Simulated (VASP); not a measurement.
Calculation: PBE GGA, VASP's PBE PAW potentials (set 64) (plane waves; VASP).

VASP ran on this input.

**POSCAR**
```
Te
1
    2.1995410000    -3.7812050000     0.0000000000
    2.1995410000     3.7812050000     0.0000000000
    0.0000000000     0.0000000000     5.9697110000
Te
3
Direct
  0.0000000000   0.2630000000   0.6666670000
  0.7370000000   0.7370000000   0.0000000000
  0.2767230000   0.0137230000   0.3333330000
```

**KPOINTS**
```
Automatic mesh
0
Gamma
5 5 4
0 0 0
```

**INCAR**
```
! general
SYSTEM   =  Te
PREC     =  Accurate
ENCUT    =  400
LREAL    =  .False.
LASPH    =  .True.

! electronic loop
EDIFF    =  1E-6   ! SCF stop (eV)
NELM     =  100   ! most electronic steps
ALGO     =  Normal   ! blocked Davidson
LMAXMIX  =  4

! smearing
ISMEAR   =  2
SIGMA    =  0.02   ! width (eV)

! functional
GGA      =  PE

! ions
ISIF     =  2   ! forces and stress, cell fixed

! output
LWAVE    =  .False.
LCHARG   =  .False.
```

POTCAR, in this order: Te (PBE.64 set). Program: vasp_std.

What VASP printed:

File OUTCAR:
```
 ion  position               nearest neighbor table
   1  0.000  0.263  0.667-   3 2.81   2 2.82   3 3.43   2 3.46   2 3.47   3 3.50
   2  0.737  0.737  0.000-   1 2.82   3 2.86   3 3.42   3 3.45   1 3.46   1 3.47
   3  0.277  0.014  0.333-   1 2.81   2 2.86   2 3.42   1 3.43   2 3.45   1 3.50
  LATTYP: Found a base centered orthorhombic cell.
 ALAT       =     4.3990820000
 B/A-ratio  =     1.7190882098
 C/A-ratio  =     1.3570356270
 Subroutine PRICEL returns:
 Original cell was already a primitive cell.
 Subroutine GETGRP returns: Found  1 space group operations
The static configuration has the point symmetry C_1 .
The dynamic configuration has the point symmetry C_1 .
 Subroutine INISYM returns: Found  1 space group operations
 Subroutine IBZKPT returns following result:
 Found     51 irreducible k-points:

 Following reciprocal coordinates:
            Coordinates               Weight
  0.000000  0.000000  0.000000      1.000000
  0.200000 -0.000000  0.000000      2.000000
 -0.000000  0.200000  0.000000      2.000000
  0.400000  0.000000  0.000000      2.000000
  0.000000  0.400000  0.000000      2.000000
  0.200000  0.200000  0.000000      2.000000
...
```

OSZICAR:
```
       N       E                     dE             d eps       ncg     rms          rms(c)
DAV:   1     0.679947405617E+02    0.67995E+02   -0.56650E+03  1326   0.894E+02
DAV:   2    -0.474426219046E+01   -0.72739E+02   -0.69752E+02  1734   0.146E+02
DAV:   3    -0.929593072945E+01   -0.45517E+01   -0.45208E+01  1576   0.414E+01
DAV:   4    -0.938326678588E+01   -0.87336E-01   -0.87296E-01  1776   0.692E+00
DAV:   5    -0.938439708139E+01   -0.11303E-02   -0.11303E-02  1622   0.687E-01    0.129E+01
DAV:   6    -0.936800283110E+01    0.16394E-01   -0.19959E-02  1426   0.968E-01    0.814E+00
DAV:   7    -0.936586026198E+01    0.21426E-02   -0.41641E-02  1406   0.143E+00    0.303E-01
DAV:   8    -0.936517364319E+01    0.68662E-03   -0.77695E-03  1376   0.574E-01    0.173E-01
DAV:   9    -0.936520711803E+01   -0.33475E-04   -0.22443E-04  1665   0.114E-01    0.118E-01
DAV:  10    -0.936524951689E+01   -0.42399E-04   -0.50040E-05  1361   0.511E-02    0.270E-02
DAV:  11    -0.936524313610E+01    0.63808E-05   -0.23063E-05  1376   0.332E-02    0.188E-02
DAV:  12    -0.936524332867E+01   -0.19257E-06   -0.23300E-06   979   0.101E-02
   1 F= -.93652433E+01 E0= -.93652433E+01  d E =-.101777E-12
```

OUTCAR:
```
------------------------ aborting loop because EDIFF is reached ----------------------------------------
  FORCE on cell =-STRESS in cart. coord.  units (eV):
  Direction    XX          YY          ZZ          XY          YZ          ZX
  --------------------------------------------------------------------------------------
  Total        1.5073959      1.8564385      2.0083000      0.1253698      0.2344977     -0.2120472
  in kB       24.3216097     29.9533615     32.4036234      2.0228235      3.7835850     -3.4213510
  external PRESSURE =      28.8928649 kB  Pullay stress =       0.0000000 kB
  volume of cell :       99.30
      direct lattice vectors                 reciprocal lattice vectors
     2.199541000 -3.781205000  0.000000000     0.227320155 -0.132232979  0.000000000
     2.199541000  3.781205000  0.000000000     0.227320155  0.132232979  0.000000000
     0.000000000  0.000000000  5.969711000     0.000000000  0.000000000  0.167512297
 POSITION                                       TOTAL-FORCE (eV/Angst)
 -----------------------------------------------------------------------------------
      0.57848      0.99446      3.97981         0.271783      0.390450      0.021056
      3.24212      0.00000      0.00000        -0.301541     -0.023737      0.056407
      0.63885     -0.99446      1.98990         0.029757     -0.366712     -0.077463
 -----------------------------------------------------------------------------------
    total drift:                               -0.000013      0.000051     -0.000036
  FREE ENERGIE OF THE ION-ELECTRON SYSTEM (eV)
  ---------------------------------------------------
  free  energy   TOTEN  =        -9.3652433287 eV

  energy  without entropy=       -9.3652433287  energy(sigma->0) =       -9.36524333
```
(Selected blocks of OUTCAR.)

### OUTCAR
```
 val. band max:        6.1311345546   @ k =   0.4000   0.2000   0.5000

 cond. band min:       6.7470799169   @ k =   0.0000   0.0000   0.5000


 Fermi energy:         6.2357625877

 k-point     1 :       0.0000    0.0000    0.0000
  band No.  band energies     occupation
      1      -7.5550      2.00000
      2      -4.2012      2.00000
      3      -4.1495      2.00000
      4       3.1997      2.00000
      5       3.4632      2.00000
      6       3.5502      2.00000
      7       4.5626      2.00000
      8       4.6503      2.00000
      9       5.4965      2.00000
     10       7.2443      0.00000
     11       7.2828      0.00000
     12       8.0338      0.00000
     13      11.0738      0.00000

 k-point     2 :       0.2000   -0.0000    0.0000
  band No.  band energies     occupation
      1      -7.2793      2.00000
      2      -4.2919      2.00000
      3      -4.0485      2.00000
      4       1.8096      2.00000
      5       2.5120      2.00000
      6       3.0768      2.00000
      7       5.0294      2.00000
      8       5.2411      2.00000
      9       5.4232      2.00000
     10       7.1778      0.00000
     11       7.3352      0.00000
     12       7.9284      0.00000
     13      10.3776      0.00000

 k-point     3 :      -0.0000    0.2000    0.0000
  band No.  band energies     occupation
      1      -7.2830      2.00000
      2      -4.2560      2.00000
      3      -4.0804      2.00000
      4       1.8036      2.00000
      5       2.5737      2.00000
      6       3.0242      2.00000
      7       5.0038      2.00000
      8       5.2920      2.00000
      9       5.4387      2.00000
     10       7.1180      0.00000
     11       7.3128      0.00000
     12       7.9500      0.00000
     13      10.3345      0.00000

 k-point     4 :       0.4000    0.0000    0.0000
  band No.  band energies     occupation
      1      -6.6283      2.00000
      2      -4.7607      2.00000
      3      -3.8588      2.00000
...
```

Unless said otherwise, spin-orbit coupling is left out, though it shifts the bands of the heavy elements here.

The compound is Te in the trig structure. The cell was not relaxed at this level, atoms are displaced from their ideal sites, and the cell is slightly strained off the hexagonal shape. The printed band edges are only those on the 5×5×4 mesh, which misses the zone corner H, near which tellurium has its band edges, so their difference overstates the gap. The run is one of a series of settings (ISMEAR = 2, SIGMA = 0.02 against the base run), some of them coarse on purpose.
